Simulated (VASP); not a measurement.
OSZICAR of a VASP run on As (a7):

### OSZICAR
```
       N       E                     dE             d eps       ncg     rms          rms(c)
DAV:   1     0.132364992005E+02    0.13236E+02   -0.33947E+03  2340   0.752E+02
DAV:   2    -0.285929324723E+02   -0.41829E+02   -0.39979E+02  3260   0.138E+02
DAV:   3    -0.310206518734E+02   -0.24277E+01   -0.24146E+01  2868   0.356E+01
DAV:   4    -0.310411544113E+02   -0.20503E-01   -0.20493E-01  2736   0.378E+00
DAV:   5    -0.310413132375E+02   -0.15883E-03   -0.15882E-03  2700   0.331E-01    0.361E+00
DAV:   6    -0.294244889678E+02    0.16168E+01   -0.19794E-01  2416   0.448E+00    0.237E+00
DAV:   7    -0.289757076153E+02    0.44878E+00   -0.29991E-01  2394   0.473E+00    0.435E-01
DAV:   8    -0.293365522861E+02   -0.36084E+00   -0.88023E-02  2368   0.274E+00    0.211E-01
DAV:   9    -0.293262278989E+02    0.10324E-01   -0.10144E-01  2388   0.286E+00    0.106E-01
DAV:  10    -0.294040208766E+02   -0.77793E-01   -0.30749E-02  2358   0.170E+00    0.114E-01
DAV:  11    -0.294202108993E+02   -0.16190E-01   -0.15268E-03  2476   0.412E-01    0.674E-02
DAV:  12    -0.294365109784E+02   -0.16300E-01   -0.66155E-03  2360   0.836E-01    0.264E-02
DAV:  13    -0.294366198447E+02   -0.10887E-03   -0.25929E-04  2540   0.163E-01    0.167E-02
DAV:  14    -0.294366267675E+02   -0.69228E-05   -0.30229E-06  2760   0.149E-02    0.167E-02
DAV:  15    -0.294366645602E+02   -0.37793E-04   -0.18851E-05  2384   0.472E-02    0.155E-02
DAV:  16    -0.294366641912E+02    0.36904E-06   -0.46066E-07  1568   0.592E-03
   1 F= -.29436664E+02 E0= -.29436664E+02  d E =-.152600E-10  mag=     0.0000    -0.0000     0.0000
       N       E                     dE             ncg
```

### Question
Which electronic solver shows in the log?

### Answer
It is blocked Davidson (ALGO = Normal, or the opening steps of other solvers). The INCAR had ALGO = Normal.

### Question
How was spin treated?

### Answer
With non-collinear spinors: mag has three components.

### Question
Can the final energy be trusted as converged?

### Answer
The run converged. It stopped with EDIFF = 1E-6, NELM = 100 (r2SCAN meta-GGA with spin-orbit coupling, plane waves, VASP's PBE PAW potentials (set 64)).

The compound is As in the a7 structure. It was relaxed first, which changed the volume by +30 %: the layers moved far apart, and the run finds a gap of 0.41 eV. Real grey arsenic is a semimetal with much closer layers, so the energy, though converged, belongs to an expanded cell and not to the real crystal.
